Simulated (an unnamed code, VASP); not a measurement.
# GaGe4P in two plane-wave programs, part 2 of 2

One calculation is typed for both programs; each brings its own data sets. How far apart do they land? The cell is generated by rule, not measured, and may not be a known phase. The cell is taken from a series of runs on this material, whose earlier steps may have relaxed, scaled, displaced or heated it; both programs get it as it stands.

VASP 6.6.1 and the unnamed code.

So far: The starting structure; VASP: relaxation of cell and atoms, PBEsol, pair 1.

## Step 3: unnamed code: relaxation of cell and atoms, PBEsol, pair 1

Level of this step: the unnamed code beside VASP: Kohn-Sham DFT, plane waves, PBEsol (unnamed code).

The unnamed code runs on its default PAW (the set named soft_2) files.

The same cell, functional, mesh and smearing now go to the unnamed code, which takes its cutoff from its data sets.

File input.yaml:

```yaml
crystal:
  lattice:
    - [2.795, 2.795, 0.0]
    - [-2.795, 2.795, 0.0]
    - [2.795, 0.0, 8.385]
  atoms:
    - { symbol: Ga, position: [0.0, 0.0, 0.0] }
    - { symbol: Ge, position: [0.333333, 0.666667, 0.333333] }
    - { symbol: Ge, position: [0.75, 0.75, 0.5] }
    - { symbol: Ge, position: [0.666667, 0.333333, 0.666667] }
    - { symbol: Ge, position: [0.083333, 0.416667, 0.833333] }
    - { symbol: P, position: [0.416667, 0.083333, 0.166667] }
kpoints:
  mp_grid: { grid: [10, 10, 10] }
hamiltonian:
  xc: pbesol
scf:
  occupations: { method: gaussian, width: 0.1 }
output:
  forces: true
  stress: true
  eigenvalues: true
relax:
  adjacent_minimum: "off"
  f_tol: 0.005
  max_steps: 80
  cell: { stress_tol: 0.05 }
```

Launch:

```console
$ dft run input.yaml --threads 8 --pin off --max-ram 14336MiB --backend cpu --events-out ev --progress --plain --runs-dir out
```

Numbers of over 12 decimals in the logs are rounded to 6 here.

The log of the run:

```text
Warning: the atoms were moved onto the symmetric positions of the space group found under crystal.symmetry.tolerance 1.0e-5 (fractional; no operation is sought that the atoms, as they stand in a round, miss by more than twice it, and no atom is moved by as much as it), and the run uses the moved positions. Before a round's move an operation carried an atom to 5.59e-6 Å from where it should land, the largest such dist [...]
Engine: dft, x86_64-unknown-linux-gnu
Pseudopotentials: kind: paw
Pseudopotential: Ga, paw, valence charge 13, recommended cutoff 420 eV (normal), Ga.paw
Pseudopotential: Ge, paw, valence charge 14, recommended cutoff 420 eV (normal), Ge.paw
Pseudopotential: P, paw, valence charge 5, recommended cutoff 420 eV (normal), P.paw
Functional definition: PBEsol
  exchange = pbesol_x
  correlation = pbesol_c
Crystal: 6 atoms, lattice volume = 131.008 Å³
Basis set: ecut = 420 eV, 2561 PW (Γ), exchange–correlation on 54×54×120 points (8 copies of the dense FFT grid, shifted against one another)
Bands: 45, of which v1, the nominal top of the filled ones, is band 37 counted from 1 (36 counted from 0)
Symmetry: 4 space group operations
Space group: Imm2 (ITA 44), of the structure as read, at distance tolerance 5.1e-5 Å
k-points: 171 of 1000 (time reversal used)
Non-local potential: Ga, projectors of the file, l = 0: 2, l = 1: 2, l = 2: 3, l = 3: 1
Non-local potential: Ge, projectors of the file, l = 0: 2, l = 1: 2, l = 2: 3, l = 3: 1
Non-local potential: P, projectors of the file, l = 0: 2, l = 1: 2, l = 2: 2
PAW form: soft (Blöchl's): semilocal exchange-correlation on the pseudo side does not see the compensation charge
PAW frozen core: Ga, regenerated for the run's functional, and the local potential with it (the file was generated under x = pbe(κ = 0.804, μ = 0.219515), c = pbe(β = 0.066725))
PAW frozen core: Ge, regenerated for the run's functional, and the local potential with it (the file was generated under x = pbe(κ = 0.804, μ = 0.219515), c = pbe(β = 0.066725))
PAW frozen core: P, regenerated for the run's functional, and the local potential with it (the file was generated under x = pbe(κ = 0.804, μ = 0.219515), c = pbe(β = 0.066725))
PAW one-centre angular grid: Ga, 590 points (default); XC on 64 Gauss nodes
PAW one-centre angular grid: Ge, 590 points (default); XC on 64 Gauss nodes
PAW one-centre angular grid: P, 110 points (default); XC on 64 Gauss nodes
Initial density: superposition of atomic densities (neutral atoms: chi_scale 0, normalization atom), corrected by the library's trained network
Initial wavefunctions: pseudopotential atomic-orbital guess
Functional: x = pbesol(κ = 0.804, μ = 0.123457), c = pbesol(β = 0.046)
SCF iter   1: F=—  HF=-21497.496593 eV  |F-HF|=—  |Δ(HF+E_count)|=         —  Δρ=3.26e-3  dr2=2.51e-2  ethr=1.77e-3  ⟨swp⟩=7.3  Hψ=30927  notcnv=0  defer=3
preconditioner: auto → Kerker (q_TF=auto, 2.481 Å⁻¹)  [metal: Δε(μ)=0.029 eV  Ē_g=20.243 eV  σ=0.100 eV  W_gap=0.16  n_scr=42 (ndim 8)  ℏωp=27.9 eV  f_vac=0.042  D(μ)=0.38/eV (n_scr^D=0)]
SCF iter   2: F=—  HF=-21497.487564 eV  |F-HF|=—  |Δ(HF+E_count)|=   9.03e-3  Δρ=2.10e-3  dr2=9.49e-3  ethr=3.39e-5  ⟨swp⟩=2.0  Hψ=10206  notcnv=0  defer=8
SCF iter   3: F=—  HF=-21497.486021 eV  |F-HF|=—  |Δ(HF+E_count)|=   1.54e-3  Δρ=9.19e-4  dr2=8.56e-4  ethr=1.28e-5  ⟨swp⟩=2.0  Hψ=13635  notcnv=0  defer=8
SCF iter   4: F=—  HF=-21497.485421 eV  |F-HF|=—  |Δ(HF+E_count)|=   6.00e-4  Δρ=3.72e-4  dr2=3.84e-4  ethr=1.16e-6  ⟨swp⟩=2.0  Hψ=13344  notcnv=0  defer=8
SCF iter   5: F=—  HF=-21497.485472 eV  |F-HF|=—  |Δ(HF+E_count)|=   5.15e-5  Δρ=1.70e-4  dr2=7.82e-5  ethr=5.19e-7  ⟨swp⟩=2.0  Hψ=8316  notcnv=0  defer=8
SCF iter   6: F=—  HF=-21497.485533 eV  |F-HF|=—  |Δ(HF+E_count)|=   6.07e-5  Δρ=8.58e-5  dr2=1.30e-5  ethr=1.06e-7  ⟨swp⟩=3.0  Hψ=14031  notcnv=0  defer=8
SCF iter   7: F=—  HF=-21497.485530 eV  |F-HF|=—  |Δ(HF+E_count)|=   3.08e-6  Δρ=3.13e-5  dr2=3.84e-6  ethr=1.76e-8  ⟨swp⟩=2.0  Hψ=10197  notcnv=0  defer=8
[...]
preconditioner: auto → Kerker (q_TF=auto, 2.477 Å⁻¹)  [metal: Δε(μ)=0.013 eV  Ē_g=20.239 eV  σ=0.100 eV  W_gap=0.07  n_scr=42 (ndim 8)  ℏωp=27.8 eV  f_vac=0.034  D(μ)=0.37/eV (n_scr^D=0)]
SCF iter   2: F=—  HF=-21497.509001 eV  |F-HF|=—  |Δ(HF+E_count)|=   7.84e-6  Δρ=2.15e-4  dr2=4.66e-5  ethr=1.38e-7  ⟨swp⟩=1.1  Hψ=7714  notcnv=0
SCF iter   3: F=—  HF=-21497.508991 eV  |F-HF|=—  |Δ(HF+E_count)|=   9.25e-6  Δρ=3.94e-5  dr2=3.40e-6  ethr=6.29e-8  ⟨swp⟩=2.8  Hψ=13300  notcnv=0
SCF iter   4: F=—  HF=-21497.508990 eV  |F-HF|=—  |Δ(HF+E_count)|=   1.17e-6  Δρ=2.24e-5  dr2=1.33e-6  ethr=8.11e-10  ⟨swp⟩=8.1  Hψ=34700  notcnv=0
SCF iter   5: F=-21497.508990 eV  HF=-21497.508990 eV  |F-HF|=2.48e-7  |Δ(HF+E_count)|=   2.54e-8  Δρ=8.56e-6  dr2=3.10e-7  ethr=8.11e-10  ⟨swp⟩=5.5  Hψ=27423  notcnv=0
SCF 3 converged in 5 iterations: F = -21497.508990 eV  dr2 = 3.10e-7
relax step   3: F+E_penalty+E_count = -21497.50898992 eV  Δ(F+E_penalty+E_count) = -7.016e-4 eV  max|allowed force component| = 1.390e-2 eV/Å  Δτ_max = 0.0082 Å  P = +0.038 GPa  Ω = 132.263 Å³  energy of the carried Pulay correction = -2.105e-4 eV  (5 SCF iters, dr2 threshold 6.00e-7 eV, accepted)
[...]
relax step   4: F+E_penalty+E_count = -21497.50902412 eV  Δ(F+E_penalty+E_count) = -3.420e-5 eV  max|allowed force component| = 1.962e-3 eV/Å  Δτ_max = 0.0014 Å  P = +0.009 GPa  Ω = 132.320 Å³  energy of the carried Pulay correction = -2.200e-4 eV  (6 SCF iters, dr2 threshold 1.21e-8 eV, accepted)
[...]
relax step   5: F+E_penalty+E_count = -21497.50924808 eV  Δ(F+E_penalty+E_count) = -2.240e-4 eV  max|allowed force component| = 1.972e-3 eV/Å  Δτ_max = 0.0000 Å  P = +0.009 GPa  Ω = 132.320 Å³  stress off target by 1.04e-2 GPa  SCF on the basis re-selected at this cell (its energy is not comparable with the rows above)  (7 SCF iters)
basis re-selected at this cell: Δ(F+E_penalty+E_count) = -2.240e-4 eV, ΔP = +0.001 GPa vs the last step (what re-selecting the basis moved, of the pressure what is left beyond the Pulay correction that the steps carried, after the strain that the cell walked since its last selection, with what the two solves' SCF thresholds leave and, on support functions, any second-order correction that the steps lacked; it is no m [...]
SCF converged after 7 iterations
Free energy (F): -21497.509248 eV
Harris-Foulkes:  -21497.509248 eV  (|F-HF|=1.46e-11)
Internal energy: -21497.507392 eV  (E = F + TS)
E sigma→0 (E₀):  -21497.508320 eV
Entropy (-TS):   -0.001856 eV (-0.309 meV/atom)
Fermi energy:    8.032117 eV
--- Per-component energies (eV) ---
  E_band       = -674.406178
  E_kinetic    = 631.583382
  E_local      = -12504.264994  (includes V_loc(G=0)·N_el)
  E_nonlocal   = 2139.380791
  E_hartree    = 5553.061877
  E_xc         = -429.427369
  E_vxc        = -377.729009  (∫ρ·V_xc dr)
  E_paw        = -10418.576538  (= ΣΔE_a)
  E_vpaw       = -1669.501636  (= ΣTr[D̂ρ^β])
  E_aug_tail   = 0.001141  (compensation charges beyond the density's cutoff)
  E_ewald      = -6473.846502
  E_core_change = 4.580819  (= ΣΔE_core)
  E_smearing   = -0.001856  (= −TS)
  E_closure    = 0.000000  (closes the sum)
  Σ components = -21497.509248   (vs F -21497.509248, Δ=0.00e0)
--- Forces (eV/Å), atoms counted from 1 ---
  atom   1  Ga     0.00000000     0.00000000     0.00032935
  atom   2  Ge     0.00000000     0.00000000     0.00074624
  atom   3  Ge     0.00000000    -0.00000000    -0.00103746
  atom   4  Ge     0.00000000     0.00000000    -0.00129404
  atom   5  Ge     0.00000000    -0.00000000     0.00197184
  atom   6  P      0.00000000     0.00000000    -0.00071511
  max |Σ_I F_I| component: 8.19e-7 eV/Å
--- Stress (GPa, compression-positive) ---
        0.010205      -0.000154       0.000000
       -0.000154       0.010205       0.000000
       -0.000000       0.000000       0.007816
  P = ⅓ Tr σ = 0.0094 GPa (0.094 kbar)
--- Band table (eV; the first three rows and the last of 171) ---
  k-point 0: bands = [... 33 lower, 5.8069, 7.5631, 7.8883, 7.9036, 8.3604, 8.7249, 9.0425, 9.9365, ... 4 higher]
  k-point 1: bands = [... 33 lower, 5.8411, 7.2425, 7.8304, 8.0678, 8.2706, 8.6716, 9.2002, 9.8668, ... 4 higher]
  k-point 2: bands = [... 33 lower, 5.9352, 6.7235, 7.6378, 8.0550, 8.2103, 8.6581, 9.3467, 9.9370, ... 4 higher]
  k-point 170: bands = [... 33 lower, 4.4310, 4.5939, 5.0493, 5.2190, 9.0981, 9.1559, 9.5947, 9.7220, ... 4 higher]
--- Relaxed structure (4 steps of the walk, 4 accepted, 1 SCFs on fresh bases) ---
  F+E_penalty+E_count = -21497.50924808 eV   max|allowed force component| = 1.972e-3 eV/Å   (the final SCF, on the basis selected at the relaxed cell)
  cell:  # Å, volume = 132.3200 Å³
    - [2.806586, 2.806586, 0]
    - [-2.818726, 2.818726, 0]
    - [2.812656, -0.00606976, 8.363044]
  atoms:
    - { symbol: Ga, position: [-0.000696109, 0.000696109, 0.00139222] }
    - { symbol: Ge, position: [0.335750, 0.664250, 0.328500] }
    - { symbol: Ge, position: [0.750935, 0.749065, 0.498129] }
    - { symbol: Ge, position: [0.665535, 0.334465, 0.668931] }
    - { symbol: Ge, position: [0.080519, 0.419481, 0.838962] }
    - { symbol: P, position: [0.417957, 0.082043, 0.164086] }
```

It took 67 s on 8 threads of Intel Xeon Platinum 8259CL at 2.50GHz (Skylake/Cascade Lake), shared host; peak memory 1.2 GiB.

The column dr2 measures how far the density is from self-consistency, as an energy; F and HF (Harris–Foulkes) agree once it is small.

## Step 4: Side by side

Known differences besides the potentials themselves: the cutoff is 420 eV in the unnamed code and 500 eV in VASP; the unnamed code makes its cores anew for this functional, VASP keeps those of its PBE data sets; the unnamed code adds a Pulay correction to the stress that steers its cell, VASP none. Total energies have different zeros and are not compared.

Both answers:

```tsv
quantity	unnamed code	VASP	difference
volume (Å³)	132.32	132.15	+0.13 %
edge a after relaxation, in the typed setting (Å)	3.969	3.967	+0.05 %
edge b after relaxation, in the typed setting (Å)	3.986	3.985	+0.04 %
edge c after relaxation, in the typed setting (Å)	8.823	8.820	+0.04 %
```

## Step 5: VASP: relaxation of cell and atoms, PBEsol, pair 2

The relaxed volume is the usual yardstick between codes: in a stiff, nearly cubic crystal its relative difference is about their pressure difference at one cell divided by the bulk modulus.

File INCAR:

```
SYSTEM = GaGe4P
PREC = Accurate
ENCUT = 500
EDIFF = 1E-07
NELM = 120
ISMEAR = 1
SIGMA = 0.2
LREAL = .FALSE.
ALGO = Normal
GGA = PS
NBANDS = 45
LORBIT = 11
LWAVE = .FALSE.
LCHARG = .FALSE.
ISIF = 3
IBRION = 2
NSW = 80
EDIFFG = -0.005
LASPH = .TRUE.
GGA_COMPAT = .FALSE.
NELMIN = 4
KPAR = 2
```

File POSCAR:

```
GaGe4P
1.0
    2.8065860000      2.8065860000      0.0000000000
   -2.8187260000      2.8187260000      0.0000000000
    2.8126560000     -0.0060700000      8.3630440000
Ga Ge P
1 4 1
Direct
    0.9993039018      0.0006960982      0.0013921964
    0.3357501766      0.6642498234      0.3284996468
    0.7509353054      0.7490646946      0.4981293893
    0.6655347024      0.3344652976      0.6689305951
    0.0805189474      0.4194810526      0.8389621052
    0.4179569664      0.0820430336      0.1640860672
```

File KPOINTS:

```
Automatic mesh
0
Gamma
12 12 12
0 0 0
```

PAW data sets: Ga_d, Ge_d and P (PBE family, release 64).

Launch:

```console
$ mpirun -np 2 vasp_std
```

The log of the run:

```text
[banner, memory and clock lines left out]
running    2 mpi-ranks, on    1 nodes
[...]
[... a notice as in an earlier step ...]

 LDA part: xc-table for (Slater+PW92), standard interpolation
 POSCAR, INCAR and KPOINTS ok, starting setup
[...]
entering main loop
       N       E                     dE             d eps       ncg     rms          rms(c)
DAV:   1     0.741653324966E+03    0.74165E+03   -0.35199E+04 29854   0.398E+03
DAV:   2     0.121221053966E+03   -0.62043E+03   -0.60316E+03 25224   0.950E+02
DAV:   3    -0.189245476352E+02   -0.14015E+03   -0.13716E+03 27041   0.239E+02
DAV:   4    -0.294508383091E+02   -0.10526E+02   -0.10435E+02 30661   0.748E+01
[...]
DAV:  14    -0.291320837002E+02   -0.32442E-06   -0.19210E-06 32555   0.388E-02    0.170E-03
DAV:  15    -0.291320838577E+02   -0.15755E-06   -0.78342E-07 24954   0.702E-03    0.450E-04
DAV:  16    -0.291320838610E+02   -0.32924E-08   -0.62219E-08 16146   0.320E-03
   1 F= -.29132084E+02 E0= -.29132876E+02  d E =-.291321E+02
[... from here on, the cycles between the ionic steps are left out ...]
   2 F= -.29132176E+02 E0= -.29132976E+02  d E =-.924798E-04
   3 F= -.29132182E+02 E0= -.29132980E+02  d E =-.981685E-04
   4 F= -.29132181E+02 E0= -.29132978E+02  d E =-.967130E-04
   5 F= -.29132181E+02 E0= -.29132979E+02  d E =-.975279E-04
   6 F= -.29132181E+02 E0= -.29132979E+02  d E =-.972355E-04
   7 F= -.29132190E+02 E0= -.29132991E+02  d E =-.906438E-05
   8 F= -.29132196E+02 E0= -.29133002E+02  d E =-.153146E-04
[...]
reached required accuracy - stopping structural energy minimisation
```

From OUTCAR (step 5):

```text
  Total        0.0146124      0.0146124      0.0110972      0.0065641      0.0000000      0.0000000
  in kB        0.1772014      0.1772014      0.1345742      0.0796021      0.0000000      0.0000000
  external PRESSURE =       0.1629923 kB  Pullay stress =       0.0000000 kB

 POSITION                                       TOTAL-FORCE (eV/Angst)
 -----------------------------------------------------------------------------------
      2.80524      2.80524      0.00973         0.000000      0.000000     -0.004155
     -0.00608      2.81132      2.74714        -0.000000      0.000000     -0.001849
      1.39654      4.21394      4.16381        -0.000000     -0.000000      0.004963
      2.80524      2.80524      5.59114        -0.000000     -0.000000      0.001054
      1.40262      1.40262      7.01312        -0.000000     -0.000000     -0.000184
      1.40262      1.40262      1.37069        -0.000000     -0.000000      0.000170
 -----------------------------------------------------------------------------------
    total drift:                                0.000007      0.000003      0.001439

  FREE ENERGIE OF THE ION-ELECTRON SYSTEM (eV)
  ---------------------------------------------------
  free  energy   TOTEN  =       -29.1321964111 eV

  energy  without entropy=      -29.1346120256  energy(sigma->0) =      -29.13300162

[... 1 part as in an earlier step ...]

[... 3 further parts left out ...]
[key lines of the parts left out:]
E-fermi :   4.8632
```

## Step 6: unnamed code: relaxation of cell and atoms, PBEsol, pair 2

The same cell, functional, mesh and smearing now go to the unnamed code, which takes its cutoff from its data sets.

The cell is taken from a series of runs on this material, whose earlier steps may have relaxed, scaled, displaced or heated it; both programs get it as it stands.

File input.yaml:

```yaml
crystal:
  lattice:
    - [2.8065860514, 2.8065860514, 0.0]
    - [-2.8187255668, 2.8187255668, 0.0]
    - [2.8126558091, -0.0060697577, 8.3630444331]
  atoms:
    - { symbol: Ga, position: [-0.0006961092, 0.0006961092, 0.0013922184] }
    - { symbol: Ge, position: [0.3357501557, 0.6642498443, 0.3284996887] }
    - { symbol: Ge, position: [0.7509352884, 0.7490647116, 0.4981294232] }
    - { symbol: Ge, position: [0.6655347358, 0.3344652642, 0.6689305283] }
    - { symbol: Ge, position: [0.080518963, 0.419481037, 0.8389620741] }
    - { symbol: P, position: [0.4179569663, 0.0820430337, 0.1640860674] }
kpoints:
  mp_grid: { grid: [12, 12, 12] }
hamiltonian:
  xc: pbesol
scf:
  occupations: { method: methfessel_paxton, width: 0.2 }
output:
  forces: true
  stress: true
  eigenvalues: true
relax:
  adjacent_minimum: "off"
  f_tol: 0.001
  max_steps: 60
  cell: { stress_tol: 0.01 }
```

Launch:

```console
$ dft run input.yaml --threads 8 --pin off --max-ram 14336MiB --backend cpu --events-out ev --progress --plain --runs-dir out
```

The log of the run:

```text
[...]
Crystal: 6 atoms, lattice volume = 132.320 Å³
Basis set: ecut = 420 eV, 2595 PW (Γ), exchange–correlation on 54×54×120 points (8 copies of the dense FFT grid, shifted against one another)
Bands: 45, of which v1, the nominal top of the filled ones, is band 37 counted from 1 (36 counted from 0)
Symmetry: 4 space group operations
[...]
- [2.806739, 2.806739, 0]
    - [-2.818853, 2.818853, 0]
    - [2.812796, -0.00605709, 8.361961]
  atoms:
    - { symbol: Ga, position: [-0.000587922, 0.000587922, 0.00117584] }
    - { symbol: Ge, position: [0.335688, 0.664312, 0.328624] }
    - { symbol: Ge, position: [0.750893, 0.749107, 0.498214] }
    - { symbol: Ge, position: [0.665514, 0.334486, 0.668971] }
    - { symbol: Ge, position: [0.080461, 0.419539, 0.839078] }
    - { symbol: P, position: [0.418032, 0.081968, 0.163937] }
[key lines of the parts left out:]
SCF converged after 9 iterations
Free energy (F): -21497.507345 eV
Fermi energy:    8.039465 eV
P = ⅓ Tr σ = 0.0001 GPa (0.001 kbar)
```

The job ended after 82 s (8 threads of Intel Xeon Platinum 8259CL at 2.50GHz (Skylake/Cascade Lake), shared host; peak memory 1.6 GiB).

## Step 7: Side by side

Both answers:

```tsv
quantity	unnamed code	VASP	difference
volume (Å³)	132.32	132.12	+0.15 %
edge a after relaxation, in the typed setting (Å)	3.969	3.967	+0.05 %
edge b after relaxation, in the typed setting (Å)	3.986	3.984	+0.05 %
edge c after relaxation, in the typed setting (Å)	8.822	8.818	+0.05 %
```

## Step 8: Outcome

```json
{
 "difference in volume (relaxation of cell and atoms, PBEsol, pair 1)": "0.13 %",
 "difference in volume (relaxation of cell and atoms, PBEsol, pair 2)": "0.15 %"
}
```

**Reading.** The difference in volume is 0.15 % (relaxation of cell and atoms, PBEsol, pair 2), within the 1.2 % picked in this series as the mark of a large difference, as far as the stopping tolerances let one tell. Such differences can come from data sets, numerical settings and the points named under the comparisons, not from the functional's error against experiment.

[Lines on the potential files, build, host, timing and source positions are cut from VASP's logs without a mark.]

[Logs are printed without paths, hosts, clocks, repeated set-up lines and the standing remarks that a program may print on its own settings, such as how far it seeks lower states.]

[Hosts, paths, dates, database ids (printed as entryN), source tags and the programs' standing remarks are cut or masked in the printed files.]

[VASP runs that did not converge can be left out without a line of their own.]
